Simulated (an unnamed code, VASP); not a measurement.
# SiSe2: VASP beside the unnamed code

Aim: how closely do two programs agree when they are given the same cell, functional and k mesh? The cell is taken from a series of runs on this material, whose earlier steps may have relaxed, scaled, displaced or heated it; both programs get it as it stands.

Calculated with the unnamed code; plane waves, with VASP 6.6.1 beside it; PBE.

### Step 1. Starting point

The cell holds 3 atoms: 1 Si and 2 Se. Its edges and angles: a = 3.539 Å, b = 3.462 Å, c = 30.460 Å, α = 90.0°, β = 90.0°, γ = 120.7°. Vacuum lies along c.

### Step 2. VASP: zone-centre phonons, PBE

Second derivatives magnify differences that forces hide, and they need a tight electronic threshold.

Lines of VASP's logs that name or quote its potential files are left out.

INCAR reads:

```
SYSTEM = SiSe2
PREC = Accurate
ENCUT = 500
EDIFF = 1E-08
NELM = 120
ISMEAR = 1
SIGMA = 0.2
LREAL = .FALSE.
ALGO = Normal
GGA = PE
NBANDS = 14
LORBIT = 11
LWAVE = .FALSE.
LCHARG = .FALSE.
ISIF = 2
IBRION = 8
LASPH = .TRUE.
GGA_COMPAT = .FALSE.
NELMDL = -8
KPAR = 2
```

POSCAR reads:

```
SiSe2
1.0
    3.5389911136      0.0000000000      0.0000000000
   -1.7694955568      2.9755885516      0.0000000000
    0.0000000000      0.0000000000     30.4600000000
Si Se
1 2
Direct
    0.3333782683      0.6667565367      0.3282994091
    0.6666441991      0.3332883983      0.3804508889
    0.6666441991      0.3332883983      0.2761479293
```

KPOINTS reads:

```
Automatic mesh
0
Gamma
15 15 1
0 0 0
```

PAW data sets: Si and Se (PBE family, release 64).

Started as:

```console
mpirun -np 2 vasp_std
```

Numbers of over 12 decimals in the logs are rounded to 6 here.

Log:

```text
[banner, memory and clock lines left out]
running    2 mpi-ranks, on    1 nodes
 distrk:  each k-point on    1 cores,    2 groups
 distr:  one band on    1 cores,    1 groups

 POSCAR found type information on POSCAR SiSe
 POSCAR found :  2 types and       3 ions
 LDA part: xc-table for (Slater+PW92), standard interpolation
 POSCAR, INCAR and KPOINTS ok, starting setup
 FFT: planning ... GRIDC
 FFT: planning ... GRID_SOFT
 FFT: planning ... GRID
 WAVECAR not read
 entering main loop
       N       E                     dE             d eps       ncg     rms          rms(c)
DAV:   1     0.117493927951E+03    0.11749E+03   -0.44332E+03  1792   0.743E+02
DAV:   2     0.219086286836E+01   -0.11530E+03   -0.10692E+03  3026   0.132E+02
DAV:   3    -0.119534354708E+02   -0.14144E+02   -0.13845E+02  2478   0.597E+01
DAV:   4    -0.123395718708E+02   -0.38614E+00   -0.38385E+00  2354   0.119E+01
DAV:   5    -0.123472967169E+02   -0.77248E-02   -0.77201E-02  2370   0.169E+00
DAV:   6    -0.123475448756E+02   -0.24816E-03   -0.24815E-03  2428   0.319E-01
DAV:   7    -0.123475535382E+02   -0.86627E-05   -0.86623E-05  2496   0.550E-02
DAV:   8    -0.123475539299E+02   -0.39170E-06   -0.39193E-06  2640   0.108E-02    0.533E+00
DAV:   9    -0.122073484404E+02    0.14021E+00   -0.14997E-01  2158   0.217E+00    0.316E+00
DAV:  10    -0.121803401278E+02    0.27008E-01   -0.11902E-01  2314   0.195E+00    0.407E-01
DAV:  11    -0.121801491220E+02    0.19101E-03   -0.94686E-03  2248   0.593E-01    0.292E-01
DAV:  12    -0.121801385533E+02    0.10569E-04   -0.78098E-04  2542   0.181E-01    0.108E-01
DAV:  13    -0.121801826981E+02   -0.44145E-04   -0.17139E-04  2428   0.809E-02    0.356E-02
DAV:  14    -0.121802213756E+02   -0.38677E-04   -0.55113E-05  2290   0.443E-02    0.152E-02
[...]
DAV:  21    -0.121803625199E+02   -0.19069E-05   -0.22774E-08  2240   0.478E-04    0.300E-04
DAV:  22    -0.121803643518E+02   -0.18320E-05   -0.21412E-08  2182   0.482E-04    0.118E-04
DAV:  23    -0.121803647404E+02   -0.38859E-06   -0.91991E-09  2058   0.271E-04    0.129E-04
DAV:  24    -0.121803651707E+02   -0.43024E-06   -0.12921E-09  1762   0.176E-04    0.803E-05
DAV:  25    -0.121803653525E+02   -0.18186E-06   -0.19382E-11  1748   0.103E-04    0.670E-05
DAV:  26    -0.121803654653E+02   -0.11281E-06    0.51404E-10  1664   0.721E-05    0.895E-06
DAV:  27    -0.121803654959E+02   -0.30530E-07    0.96735E-10  1748   0.404E-05    0.626E-06
DAV:  28    -0.121803655024E+02   -0.65176E-08    0.11577E-09  1592   0.202E-05
   1 F= -.12180366E+02 E0= -.12180134E+02  d E =-.694790E-03
 Linear response reoptimize wavefunctions to high precision
DAV:   1    -0.121803655056E+02   -0.32542E-08    0.11773E-09  1562   0.124E-05
DAV:   2    -0.121803655056E+02    0.18190E-10    0.11887E-09  1706   0.545E-06
DAV:   3    -0.121803655056E+02    0.45475E-12    0.11846E-09  1562   0.234E-06
 Linear response DOF=           6
 Linear response progress:
  Degree of freedom:   1/  6
       N       E                     dE             d eps       ncg     rms          rms(c)
RMM:   1    -0.162263195337E-01   -0.16226E-01    0.50841E-03  7509   0.798E-01
RMM:   2    -0.145435547569E-01    0.16828E-02   -0.10419E-03  5160   0.194E-01    0.681E-02
RMM:   3    -0.145078079935E-01    0.35747E-04   -0.37093E-05  5079   0.379E-02    0.402E-02
RMM:   4    -0.144813177443E-01    0.26490E-04   -0.19217E-05  5106   0.303E-02    0.426E-03
RMM:   5    -0.144617225335E-01    0.19595E-04   -0.78825E-07  5449   0.567E-03    0.165E-03
RMM:   6    -0.144529122148E-01    0.88103E-05   -0.14387E-07  5578   0.199E-03    0.555E-04
RMM:   7    -0.144536473527E-01   -0.73514E-06   -0.15851E-08  5481   0.734E-04    0.965E-05
RMM:   8    -0.144535227059E-01    0.12465E-06   -0.49599E-09  5721   0.139E-04    0.318E-05
RMM:   9    -0.144536457221E-01   -0.12302E-06   -0.67317E-09  5630   0.645E-05    0.643E-06
RMM:  10    -0.144536220510E-01    0.23671E-07   -0.22313E-09  5807   0.134E-05    0.357E-06
RMM:  11    -0.144536255569E-01   -0.35059E-08   -0.16277E-09  5588   0.904E-06    0.745E-07
 first order change of Fermi-energy   0.15235E-03
 force on displaced ion       1 direction 1 :  -2.790  -0.001   0.000
 Linear response progress:
  Degree of freedom:   2/  6
       N       E                     dE             d eps       ncg     rms          rms(c)
RMM:   1    -0.160477297523E-01   -0.16048E-01    0.50632E-03  4228   0.797E-01
RMM:   2    -0.143553431367E-01    0.16924E-02   -0.10575E-03  2903   0.195E-01    0.686E-02
RMM:   3    -0.143188885158E-01    0.36455E-04   -0.38705E-05  2863   0.379E-02    0.404E-02
RMM:   4    -0.142914534145E-01    0.27435E-04   -0.19375E-05  2924   0.298E-02    0.437E-03
RMM:   5    -0.142744923460E-01    0.16961E-04   -0.79852E-07  3116   0.551E-03    0.178E-03
RMM:   6    -0.142647979705E-01    0.96944E-05   -0.17877E-07  3124   0.220E-03    0.535E-04
RMM:   7    -0.142653387971E-01   -0.54083E-06   -0.19352E-08  3135   0.725E-04    0.130E-04
RMM:   8    -0.142653204035E-01    0.18394E-07   -0.97287E-10  3248   0.159E-04    0.351E-05
RMM:   9    -0.142654500197E-01   -0.12962E-06    0.16548E-10  3166   0.728E-05    0.104E-05
RMM:  10    -0.142654316231E-01    0.18397E-07    0.34915E-11  3274   0.190E-05    0.691E-06
RMM:  11    -0.142654205402E-01    0.11083E-07   -0.11707E-09  3197   0.306E-05    0.423E-06
RMM:  12    -0.142654201394E-01    0.40083E-09   -0.25881E-09  3375   0.124E-05    0.247E-06
 first order change of Fermi-energy   0.20513E-01
 force on displaced ion       1 direction 2 :  -0.000  -3.576   0.000
 Linear response progress:
  Degree of freedom:   3/  6
       N       E                     dE             d eps       ncg     rms          rms(c)
RMM:   1    -0.337428336277E-01   -0.33743E-01    0.69483E-02  4636   0.103E+00
RMM:   2    -0.320692427435E-01    0.16736E-02   -0.21316E-03  2956   0.305E-01    0.117E-01
RMM:   3    -0.316126846588E-01    0.45656E-03   -0.50612E-04  3234   0.834E-02    0.790E-02
RMM:   4    -0.314125392524E-01    0.20015E-03   -0.10160E-04  3024   0.480E-02    0.430E-02
RMM:   5    -0.313090865079E-01    0.10345E-03   -0.57860E-05  3156   0.408E-02    0.910E-03
RMM:   6    -0.313279638859E-01   -0.18877E-04   -0.20278E-06  3163   0.847E-03    0.409E-03
RMM:   7    -0.313457321330E-01   -0.17768E-04   -0.52019E-07  3152   0.414E-03    0.583E-04
RMM:   8    -0.313457450550E-01   -0.12922E-07   -0.34515E-08  3253   0.111E-03    0.323E-04
RMM:   9    -0.313453954818E-01    0.34957E-06   -0.36318E-08  3288   0.735E-04    0.102E-04
RMM:  10    -0.313456744640E-01   -0.27898E-06    0.26461E-09  3259   0.323E-04    0.674E-05
RMM:  11    -0.313456274027E-01    0.47061E-07    0.25425E-08  3383   0.362E-04    0.427E-05
RMM:  12    -0.313455201575E-01    0.10725E-06    0.10152E-07  3420   0.118E-04    0.143E-05
RMM:  13    -0.313455748345E-01   -0.54677E-07    0.38969E-08  3429   0.679E-05    0.185E-05
RMM:  14    -0.313455451774E-01    0.29657E-07    0.48703E-08  3379   0.302E-05    0.108E-05
RMM:  15    -0.313455514619E-01   -0.62845E-08    0.23832E-08  3410   0.184E-05    0.323E-06
 first order change of Fermi-energy  -0.11318E-04
 force on displaced ion       1 direction 3 :  -0.000   0.001 -11.057
 Linear response progress:
  Degree of freedom:   4/  6
       N       E                     dE             d eps       ncg     rms          rms(c)
RMM:   1    -0.744578411440E-01   -0.74458E-01    0.52825E-02  7425   0.158E+00
RMM:   2    -0.746779749224E-01   -0.22013E-03   -0.25207E-03  5029   0.298E-01    0.101E-01
RMM:   3    -0.749394276797E-01   -0.26145E-03   -0.12874E-04  5181   0.646E-02    0.555E-02
RMM:   4    -0.753807112955E-01   -0.44128E-03   -0.68781E-05  5192   0.463E-02    0.739E-03
RMM:   5    -0.753661658357E-01    0.14545E-04   -0.30105E-06  5527   0.987E-03    0.244E-03
RMM:   6    -0.753665660504E-01   -0.40021E-06   -0.93360E-08  5710   0.194E-03    0.115E-03
RMM:   7    -0.753749079091E-01   -0.83419E-05   -0.37288E-08  5296   0.983E-04    0.240E-04
RMM:   8    -0.753768116872E-01   -0.19038E-05   -0.24300E-08  5768   0.324E-04    0.620E-05
RMM:   9    -0.753767076529E-01    0.10403E-06   -0.19520E-08  5712   0.101E-04    0.220E-05
RMM:  10    -0.753767286930E-01   -0.21040E-07   -0.45629E-09  5777   0.422E-05    0.922E-06
RMM:  11    -0.753768464556E-01   -0.11776E-06   -0.80678E-09  5875   0.148E-05    0.434E-06
RMM:  12    -0.753768552556E-01   -0.88000E-08    0.81512E-09  5423   0.101E-05    0.582E-07
 first order change of Fermi-energy  -0.43617E-04
 force on displaced ion       2 direction 1 :   1.333  -0.001   0.001
 Linear response progress:
  Degree of freedom:   5/  6
       N       E                     dE             d eps       ncg     rms          rms(c)
RMM:   1    -0.738535256244E-01   -0.73854E-01    0.50437E-02  4185   0.157E+00
RMM:   2    -0.739261748315E-01   -0.72649E-04   -0.24548E-03  2857   0.297E-01    0.996E-02
RMM:   3    -0.741878020488E-01   -0.26163E-03   -0.12152E-04  2953   0.630E-02    0.551E-02
RMM:   4    -0.746257439486E-01   -0.43794E-03   -0.66512E-05  2970   0.453E-02    0.764E-03
RMM:   5    -0.746218132420E-01    0.39307E-05   -0.28015E-06  3205   0.860E-03    0.440E-03
RMM:   6    -0.746114993237E-01    0.10314E-04   -0.49371E-07  3102   0.401E-03    0.134E-03
RMM:   7    -0.746191916934E-01   -0.76924E-05   -0.22711E-08  3261   0.112E-03    0.357E-04
RMM:   8    -0.746228812744E-01   -0.36896E-05    0.10948E-09  3018   0.437E-04    0.855E-05
RMM:   9    -0.746232819077E-01   -0.40063E-06   -0.42466E-11  3262   0.166E-04    0.351E-05
RMM:  10    -0.746232282688E-01    0.53639E-07   -0.34000E-09  3273   0.580E-05    0.901E-06
RMM:  11    -0.746233393486E-01   -0.11108E-06   -0.12684E-08  3338   0.223E-05    0.577E-06
RMM:  12    -0.746233473076E-01   -0.79590E-08   -0.71461E-10  3317   0.255E-05    0.365E-06
 first order change of Fermi-energy  -0.10293E-01
 force on displaced ion       2 direction 2 :  -0.000   0.942  -0.188
 Linear response progress:
  Degree of freedom:   6/  6
       N       E                     dE             d eps       ncg     rms          rms(c)
RMM:   1    -0.124285952448E+00   -0.12429E+00    0.60277E-02  3987   0.158E+00
RMM:   2    -0.122123601878E+00    0.21624E-02   -0.32086E-03  2925   0.332E-01    0.109E-01
RMM:   3    -0.121911275628E+00    0.21233E-03   -0.23982E-04  3197   0.784E-02    0.594E-02
RMM:   4    -0.121842940881E+00    0.68335E-04   -0.72665E-05  3072   0.388E-02    0.343E-02
RMM:   5    -0.121844588551E+00   -0.16477E-05   -0.21757E-05  3221   0.248E-02    0.746E-03
RMM:   6    -0.121865217632E+00   -0.20629E-04   -0.77110E-07  3213   0.475E-03    0.228E-03
RMM:   7    -0.121872083615E+00   -0.68660E-05   -0.24598E-07  3220   0.231E-03    0.712E-04
RMM:   8    -0.121872692282E+00   -0.60867E-06   -0.71812E-08  3208   0.949E-04    0.376E-04
RMM:   9    -0.121876130531E+00   -0.34382E-05   -0.12264E-07  3274   0.106E-03    0.207E-04
RMM:  10    -0.121879864187E+00   -0.37337E-05   -0.11917E-07  3317   0.852E-04    0.936E-05
RMM:  11    -0.121880429648E+00   -0.56546E-06   -0.31079E-08  3426   0.384E-04    0.568E-05
RMM:  12    -0.121880487922E+00   -0.58275E-07   -0.16240E-08  3484   0.289E-04    0.276E-05
RMM:  13    -0.121880627024E+00   -0.13910E-06    0.33994E-08  3461   0.140E-04    0.145E-05
RMM:  14    -0.121880700349E+00   -0.73325E-07    0.60407E-08  3510   0.970E-05    0.834E-06
RMM:  15    -0.121880710474E+00   -0.10124E-07    0.69470E-09  3508   0.608E-05    0.435E-06
RMM:  16    -0.121880738431E+00   -0.27957E-07    0.17275E-08  3449   0.284E-05    0.349E-06
RMM:  17    -0.121880750685E+00   -0.12253E-07   -0.28090E-10  3304   0.189E-05    0.143E-06
RMM:  18    -0.121880758370E+00   -0.76855E-08    0.24021E-09  3071   0.104E-05    0.886E-07
 first order change of Fermi-energy   0.25485E+00
 force on displaced ion       2 direction 3 :   0.000  -0.194  -9.938
 Linear response finished
```

Parts of OUTCAR (step 2):

```text
ion  position               nearest neighbor table
   1  0.333  0.667  0.328-   3 2.54   2 2.54   3 2.58   3 2.58   2 2.58   2 2.58
   2  0.667  0.333  0.380-   1 2.54   1 2.58   1 2.58
   3  0.667  0.333  0.276-   1 2.54   1 2.58   1 2.58

  LATTYP: Found a base centered orthorhombic cell.
 ALAT       =     3.5389911136
 B/A-ratio  =     1.6816027258
 C/A-ratio  =     8.6069727282

 Subroutine GETGRP returns: Found  4 space group operations
 (whereof  2 operations were pure point group operations)

The static configuration has the point symmetry C_1h.
 The point group associated with its full space group is C_2v.

 Found     64 irreducible k-points:

   k-points           NKPTS =     64   k-points in BZ     NKDIM =     64   number of bands    NBANDS=     14

   dimension x,y,z NGX =    28 NGY =   28 NGZ =  224
   dimension x,y,z NGXF=    56 NGYF=   56 NGZF=  448

   ENCUT  =  500.0 eV  36.75 Ry    6.06 a.u.   6.45  6.31 55.54*2*pi/ulx,y,z

   NELECT =      16.0000    total number of electrons

 k-points in reciprocal lattice and weights: Automatic mesh
   0.00000000  0.00000000  0.00000000       0.004
   0.06666667 -0.00000000  0.00000000       0.018
   0.13333333 -0.00000000  0.00000000       0.018
   0.20000000 -0.00000000  0.00000000       0.018
   0.26666667 -0.00000000  0.00000000       0.018
   0.33333333 -0.00000000  0.00000000       0.018
   0.40000000 -0.00000000  0.00000000       0.018
   0.46666667 -0.00000000  0.00000000       0.018
   0.00000000  0.06666667  0.00000000       0.009
[...]
0.00000000  0.46666667  0.00000000       0.009
   0.06666667  0.46666667  0.00000000       0.009

 average (electrostatic) potential at core
       1 -94.0216       2 -61.5859       3 -61.5859

  Total       -1.5306670     -0.4594641      0.0566810      0.0000000      0.0000000      0.0000000
  in kB       -7.6455558     -2.2949852      0.2831170      0.0000000      0.0000000      0.0000000
  external PRESSURE =      -3.2191413 kB  Pullay stress =       0.0000000 kB

  energy-cutoff  :      500.00
  volume of cell :      320.76
      direct lattice vectors                 reciprocal lattice vectors
     3.538991114  0.000000000  0.000000000     0.282566406  0.168033984  0.000000000
    -1.769495557  2.975588552  0.000000000     0.000000000  0.336067969  0.000000000
     0.000000000  0.000000000 30.460000000     0.000000000  0.000000000  0.032829941

 POSITION                                       TOTAL-FORCE (eV/Angst)
 -----------------------------------------------------------------------------------
     -0.00000      1.98399     10.00000         0.000000     -0.001415      0.000000
      1.76950      0.99173     11.58853         0.000000      0.000707      0.019313
      1.76950      0.99173      8.41147         0.000000      0.000707     -0.019313
 -----------------------------------------------------------------------------------
    total drift:                                0.000000     -0.000190     -0.000003

 Eigenvectors and eigenvalues of the dynamical matrix
 ----------------------------------------------------

   1 f  =   10.645699 THz    66.888898 2PiTHz  355.102289 cm-1    44.027053 meV
             X         Y         Z           dx          dy          dz
     -0.000000  1.983993 10.000000    -0.000000   -0.000000    0.921418
      1.769496  0.991729 11.588534     0.000000   -0.006194   -0.274693
      1.769496  0.991729  8.411466     0.000000    0.006194   -0.274693

   2 f  =    6.699532 THz    42.094402 2PiTHz  223.472340 cm-1    27.707026 meV
             X         Y         Z           dx          dy          dz
     -0.000000  1.983993 10.000000    -0.000000    0.212756   -0.000000
      1.769496  0.991729 11.588534     0.000000   -0.063334   -0.688009
      1.769496  0.991729  8.411466     0.000000   -0.063334    0.688009

   3 f  =    6.015511 THz    37.796572 2PiTHz  200.655855 cm-1    24.878144 meV
             X         Y         Z           dx          dy          dz
     -0.000000  1.983993 10.000000    -0.000000    0.896503    0.000000
      1.769496  0.991729 11.588534     0.000000   -0.267391    0.163229
      1.769496  0.991729  8.411466     0.000000   -0.267391   -0.163229

   4 f  =    5.346475 THz    33.592894 2PiTHz  178.339213 cm-1    22.111234 meV
             X         Y         Z           dx          dy          dz
     -0.000000  1.983993 10.000000     0.921534    0.000000    0.000000
      1.769496  0.991729 11.588534    -0.274567   -0.000000   -0.000000
      1.769496  0.991729  8.411466    -0.274567   -0.000000    0.000000

   5 f  =    0.000820 THz     0.005150 2PiTHz    0.027338 cm-1     0.003390 meV
             X         Y         Z           dx          dy          dz
     -0.000000  1.983993 10.000000     0.000000    0.000000   -0.388492
      1.769496  0.991729 11.588534     0.000000   -0.000271   -0.651565
      1.769496  0.991729  8.411466     0.000000    0.000271   -0.651565

   6 f/i=    0.001048 THz     0.006583 2PiTHz    0.034949 cm-1     0.004333 meV
             X         Y         Z           dx          dy          dz
     -0.000000  1.983993 10.000000    -0.000000    0.388610    0.000000
      1.769496  0.991729 11.588534    -0.000000    0.651530    0.000110
      1.769496  0.991729  8.411466    -0.000000    0.651530   -0.000110

   7 f/i=    0.001615 THz     0.010150 2PiTHz    0.053887 cm-1     0.006681 meV
             X         Y         Z           dx          dy          dz
     -0.000000  1.983993 10.000000     0.388297    0.000000    0.000000
      1.769496  0.991729 11.588534     0.651623    0.000000    0.000000
      1.769496  0.991729  8.411466     0.651623    0.000000    0.000000

   8 f/i=    3.372971 THz    21.192999 2PiTHz  112.510186 cm-1    13.949479 meV
             X         Y         Z           dx          dy          dz
     -0.000000  1.983993 10.000000     0.000000    0.000000   -0.007923
      1.769496  0.991729 11.588534     0.000000   -0.707080    0.002656
      1.769496  0.991729  8.411466    -0.000000    0.707080    0.002656

   9 f/i=    3.544085 THz    22.268142 2PiTHz  118.217947 cm-1    14.657151 meV
             X         Y         Z           dx          dy          dz
     -0.000000  1.983993 10.000000     0.000000   -0.000000    0.000000
      1.769496  0.991729 11.588534    -0.707107   -0.000000    0.000000
      1.769496  0.991729  8.411466     0.707107    0.000000    0.000000

 ELASTIC MODULI CONTR FROM IONIC RELAXATION (kBar)
 Direction    XX          YY          ZZ          XY          YZ          ZX
 --------------------------------------------------------------------------------
 XX          -2.8785     -2.0721    -27.2455      0.0000      0.0000     -0.0000
 YY          -2.0721     -1.5151    -21.1729      0.0000      0.0000     -0.0000
 ZZ         -27.2455    -21.1729   -361.6371     -0.0000      0.0000     -0.0000
 XY           0.0000      0.0000     -0.0000     -0.6158      0.0000      0.0000
 YZ           0.0000      0.0000      0.0000      0.0000     -0.0510     -0.0000
 ZX          -0.0000     -0.0000     -0.0000      0.0000     -0.0000      0.0000
 --------------------------------------------------------------------------------
```

[end of part 1 of 2]

[Lines on the potential files, build, host, timing and source positions are cut from VASP's logs without a mark.]

[Logs are printed without paths, hosts, clocks, repeated set-up lines and the standing remarks that a program may print on its own settings, such as how far it seeks lower states.]

[Hosts, paths, dates, database ids (printed as entryN), source tags and the programs' standing remarks are cut or masked in the printed files.]

[VASP runs that did not converge can be left out without a line of their own.]
